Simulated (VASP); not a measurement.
Computed with vdW-DF-cx, VASP's PBE PAW potentials (set 64) (plane waves; VASP).

VASP input:

**POSCAR**
```
Ni3Al
1
    3.5290780961     0.0000000000    -0.0000000000
    0.0000000000     3.5290780961    -0.0000000000
    0.0000000000     0.0000000000     3.5290780961
Al Ni
1 3
Direct
  0.0000000000   0.0000000000   0.0000000000
  0.0000000000   0.5000000000   0.5000000000
  0.5000000000   0.0000000000   0.5000000000
  0.5000000000   0.5000000000   0.0000000000
```

**INCAR**
```
! general
SYSTEM   = Ni3Al
PREC     = Accurate
ENCUT    = 520
LREAL    = .FALSE.
LASPH    = .TRUE.

! electronic loop
EDIFF    = 1E-7
NELM     = 100
ALGO     = Normal
LMAXMIX  = 4

! smearing
ISMEAR   = -5

! functional
GGA      = CX
LUSE_VDW = .TRUE.
AGGAC    = 0.0

! spin
ISPIN    = 2
MAGMOM   = -0.0 3*0.2

! ions
ISIF     = 2

! output
LWAVE    = .FALSE.
LCHARG   = .TRUE.
LORBIT   = 11
NEDOS    = 601

! other
LEFG     = .TRUE.
```

**KPOINTS**
```
Automatic mesh
0
Gamma
10 10 10
0 0 0
```

POTCAR, in this order: Al Ni (PBE.64 set). Program: vasp_std.

Output

File OUTCAR:
```
 ion  position               nearest neighbor table
   1  0.000  0.000  0.000-   2 2.50   3 2.50   4 2.50   2 2.50   3 2.50   2 2.50   4 2.50   2 2.50
                             3 2.50   4 2.50   3 2.50   4 2.50
   2  0.000  0.500  0.500-   1 2.50   3 2.50   4 2.50   1 2.50   4 2.50   1 2.50   3 2.50   1 2.50
                             3 2.50   4 2.50   4 2.50   3 2.50
   3  0.500  0.000  0.500-   1 2.50   2 2.50   4 2.50   1 2.50   4 2.50   2 2.50   4 2.50   4 2.50
                             1 2.50   2 2.50   1 2.50   2 2.50
   4  0.500  0.500  0.000-   1 2.50   2 2.50   3 2.50   2 2.50   3 2.50   1 2.50   3 2.50   3 2.50
                             1 2.50   2 2.50   2 2.50   1 2.50
  LATTYP: Found a simple cubic cell.
 ALAT       =     3.5290780961
 Subroutine PRICEL returns:
 Original cell was already a primitive cell.
 Subroutine GETGRP returns: Found 48 space group operations
The static configuration has the point symmetry O_h .
The dynamic configuration has the point symmetry O_h .
The overall configuration has the point symmetry O_h .
 Subroutine INISYM returns: Found 48 space group operations
 Subroutine IBZKPT returns following result:
 Found     56 irreducible k-points:

 Following reciprocal coordinates:
            Coordinates               Weight
  0.000000  0.000000  0.000000      1.000000
  0.100000  0.000000  0.000000      6.000000
  0.200000  0.000000  0.000000      6.000000
  0.300000  0.000000  0.000000      6.000000
  0.400000  0.000000  0.000000      6.000000
  0.500000  0.000000  0.000000      3.000000
  0.100000  0.100000  0.000000     12.000000
  0.200000  0.100000  0.000000     24.000000
  0.300000  0.100000  0.000000     24.000000
  0.400000  0.100000  0.000000     24.000000
  0.500000  0.100000  0.000000     12.000000
  0.200000  0.200000  0.000000     12.000000
  0.300000  0.200000  0.000000     24.000000
  0.400000  0.200000  0.000000     24.000000
  0.500000  0.200000  0.000000     12.000000
  0.300000  0.300000  0.000000     12.000000
  0.400000  0.300000  0.000000     24.000000
  0.500000  0.300000  0.000000     12.000000
  0.400000  0.400000  0.000000     12.000000
  0.500000  0.400000  0.000000     12.000000
  0.500000  0.500000  0.000000      3.000000
  0.100000  0.100000  0.100000      8.000000
  0.200000  0.100000  0.100000     24.000000
  0.300000  0.100000  0.100000     24.000000
  0.400000  0.100000  0.100000     24.000000
  0.500000  0.100000  0.100000     12.000000
  0.200000  0.200000  0.100000     24.000000
  0.300000  0.200000  0.100000     48.000000
  0.400000  0.200000  0.100000     48.000000
  0.500000  0.200000  0.100000     24.000000
  0.300000  0.300000  0.100000     24.000000
  0.400000  0.300000  0.100000     48.000000
  0.500000  0.300000  0.100000     24.000000
  0.400000  0.400000  0.100000     24.000000
  0.500000  0.400000  0.100000     24.000000
  0.500000  0.500000  0.100000      6.000000
  0.200000  0.200000  0.200000      8.000000
  0.300000  0.200000  0.200000     24.000000
  0.400000  0.200000  0.200000     24.000000
  0.500000  0.200000  0.200000     12.000000
   k-points           NKPTS =     56   k-points in BZ     NKDIM =     56   number of bands    NBANDS=     20
   number of dos      NEDOS =    601   number of ions     NIONS =      4
   total plane-waves  NPLWV =  21952
   dimension x,y,z NGX =    28 NGY =   28 NGZ =   28
   dimension x,y,z NGXF=    56 NGYF=   56 NGZF=   56
   ions per type =               1   3
   PREC   = accura    normal or accurate (medium, high low for compatibility)
   ISTART =      0    job   : 0-new  1-cont  2-samecut
   ICHARG =      2    charge: 1-file 2-atom 10-const
   ISPIN  =      2    spin polarized calculation?
   LNONCOLLINEAR =      F non collinear calculations
   LSORBIT =      F    spin-orbit coupling
...
```

OSZICAR:
```
       N       E                     dE             d eps       ncg     rms          rms(c)
DAV:   1     0.201790694421E+03    0.20179E+03   -0.14720E+04  4520   0.211E+03
DAV:   2    -0.692264027616E+01   -0.20871E+03   -0.20152E+03  4480   0.373E+02
DAV:   3    -0.175696954560E+02   -0.10647E+02   -0.98240E+01  4912   0.112E+02
DAV:   4    -0.178079674986E+02   -0.23827E+00   -0.23732E+00  5184   0.156E+01
DAV:   5    -0.178151776908E+02   -0.72102E-02   -0.72262E-02  5460   0.252E+00    0.201E+01
DAV:   6    -0.185968219306E+02   -0.78164E+00   -0.75668E+01  5012   0.143E+02    0.204E+01
DAV:   7    -0.135428434612E+02    0.50540E+01   -0.21290E+01  4924   0.760E+01    0.250E+00
DAV:   8    -0.135169396834E+02    0.25904E-01   -0.45924E-01  4796   0.592E+00    0.148E+00
DAV:   9    -0.134906597609E+02    0.26280E-01   -0.49153E-02  5888   0.320E+00    0.440E-01
DAV:  10    -0.134901775487E+02    0.48221E-03   -0.18297E-03  5376   0.516E-01    0.338E-01
DAV:  11    -0.134910487412E+02   -0.87119E-03   -0.17760E-03  5868   0.695E-01    0.477E-01
DAV:  12    -0.134902159905E+02    0.83275E-03   -0.76866E-04  5368   0.512E-01    0.411E-01
DAV:  13    -0.134882756603E+02    0.19403E-02   -0.13896E-02  5444   0.212E+00    0.127E-01
DAV:  14    -0.134888392991E+02   -0.56364E-03   -0.11481E-03  4632   0.501E-01    0.712E-02
DAV:  15    -0.134888543493E+02   -0.15050E-04   -0.67782E-05  5552   0.115E-01    0.411E-02
DAV:  16    -0.134888390684E+02    0.15281E-04   -0.16138E-05  6828   0.711E-02    0.130E-02
DAV:  17    -0.134888340230E+02    0.50454E-05   -0.52142E-06  5612   0.345E-02    0.652E-03
DAV:  18    -0.134888324284E+02    0.15947E-05   -0.44542E-06  5636   0.375E-02    0.404E-03
DAV:  19    -0.134888332943E+02   -0.86596E-06   -0.50216E-07  4168   0.134E-02    0.211E-03
DAV:  20    -0.134888337297E+02   -0.43543E-06   -0.40883E-08  2436   0.368E-03    0.662E-04
DAV:  21    -0.134888338440E+02   -0.11430E-06   -0.19525E-08  2380   0.234E-03    0.322E-04
DAV:  22    -0.134888337619E+02    0.82146E-07   -0.93287E-09  2372   0.158E-03
   1 F= -.13488834E+02 E0= -.13488834E+02  d E =0.000000E+00  mag=    -0.0000
```

File OUTCAR:
```
------------------------ aborting loop because EDIFF is reached ----------------------------------------
  FORCE on cell =-STRESS in cart. coord.  units (eV):
  Direction    XX          YY          ZZ          XY          YZ          ZX
  --------------------------------------------------------------------------------------
  Total       -0.0850735     -0.0850735     -0.0850735      0.0000000      0.0000000      0.0000000
  in kB       -3.1011385     -3.1011385     -3.1011385      0.0000000      0.0000000      0.0000000
  external PRESSURE =      -3.1011385 kB  Pullay stress =       0.0000000 kB
  volume of cell :       43.95
      direct lattice vectors                 reciprocal lattice vectors
     3.529078096  0.000000000  0.000000000     0.283360122  0.000000000  0.000000000
     0.000000000  3.529078096  0.000000000     0.000000000  0.283360122  0.000000000
     0.000000000  0.000000000  3.529078096     0.000000000  0.000000000  0.283360122
 POSITION                                       TOTAL-FORCE (eV/Angst)
 -----------------------------------------------------------------------------------
      0.00000      0.00000      0.00000         0.000000      0.000000      0.000000
      0.00000      1.76454      1.76454         0.000000      0.000000      0.000000
      1.76454      0.00000      1.76454         0.000000      0.000000      0.000000
      1.76454      1.76454      0.00000         0.000000      0.000000      0.000000
 -----------------------------------------------------------------------------------
    total drift:                                0.000000      0.000000      0.000000
  FREE ENERGIE OF THE ION-ELECTRON SYSTEM (eV)
  ---------------------------------------------------
  free  energy   TOTEN  =       -13.4888337619 eV

  energy  without entropy=      -13.4888337619  energy(sigma->0) =      -13.48883376

 total charge

# of ion       s       p       d       tot
------------------------------------------
    1        0.409   0.401   0.000   0.810
    2        0.508   0.541   8.405   9.454
    3        0.508   0.541   8.405   9.454
    4        0.508   0.541   8.405   9.454
--------------------------------------------------
tot          1.932   2.025  25.214  29.172

 magnetization (x)

# of ion       s       p       d       tot
------------------------------------------
    1        0.000  -0.000   0.000   0.000
    2       -0.000  -0.000   0.000   0.000
    3       -0.000  -0.000   0.000   0.000
    4       -0.000  -0.000   0.000   0.000
--------------------------------------------------
tot         -0.000  -0.000   0.000   0.000

 Electric field gradients after diagonalization (V/A^2)
 (convention: |V_zz| > |V_xx| > |V_yy|)
----------------------------------------------------------------------
 ion       V_xx      V_yy      V_zz     asymmetry (V_yy - V_xx)/ V_zz
----------------------------------------------------------------------
   1       0.000     0.000    -0.000       0.817
   2       4.407     4.407    -8.814       0.000
   3       4.407     4.407    -8.814       0.000
   4       4.407     4.407    -8.814       0.000
```
(Selected blocks of OUTCAR.)

For a metal the tetrahedron method with Blöchl corrections gives inexact stress and forces.

The compound is Ni3Al in the L1_2 structure. It was relaxed first. The run started from 0.2 μB on each Ni and ended without a moment, while real Ni3Al is a weak itinerant ferromagnet. One small starting moment doesn't rule out a ferromagnetic state at this level. On Al the field gradient vanishes by cubic symmetry, so its printed asymmetry is only numerical noise.
